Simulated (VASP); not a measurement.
VASP runs on Mg2Sn (antifluorite) share one base input (PBE GGA, plane waves, VASP's PBE PAW potentials (set 64)) and change the settings named in each case.

### INCAR
```
SYSTEM  =  Mg2Sn
PREC  =  Accurate; ENCUT  =  400; LREAL  =  .FALSE.
LASPH  =  .TRUE.
EDIFF  =  1E-6; NELM  =  100; ALGO  =  Normal
LMAXMIX  =  4
ISMEAR  =  0; SIGMA  =  0.05
GGA  =  PE
ISIF  =  2
LWAVE  =  .FALSE.; LCHARG  =  .FALSE.
```

File KPOINTS:
```
Automatic mesh
0
Gamma
6 6 6
0 0 0
```

POSCAR:
```
Mg2Sn
1
    0.0000000000     3.3800000000     3.3800000000
    3.3800000000     0.0000000000     3.3800000000
    3.3800000000     3.3800000000     0.0000000000
Mg Sn
2 1
Direct
  0.2500000000   0.2500000000   0.2500000000
  0.7500000000   0.7500000000   0.7500000000
  0.0000000000   0.0000000000   0.0000000000
```

POTCAR, in this order: Mg Sn_d (PBE.64 set). Program: vasp_std.

```tsv
change	irreducible k-points
base run	16
ISYM = -1	216
ISYM = 0	112
ISYM = 1	16
ISYM = 3 (crashed)	16
SYMPREC = 1E-3	16
```
 Unless said otherwise, spin-orbit coupling is left out, though it shifts the bands of the heavy elements here.

Left out are runs that ran out of time, are held back, or changed the cell or the kind of run, fixed moments of cells without a moment, rows past the twelfth, gaps on odd meshes, pressures of charged cells and columns that move by less than the noise.

The compound is Mg2Sn in the antifluorite structure. The cell was not relaxed at this level.
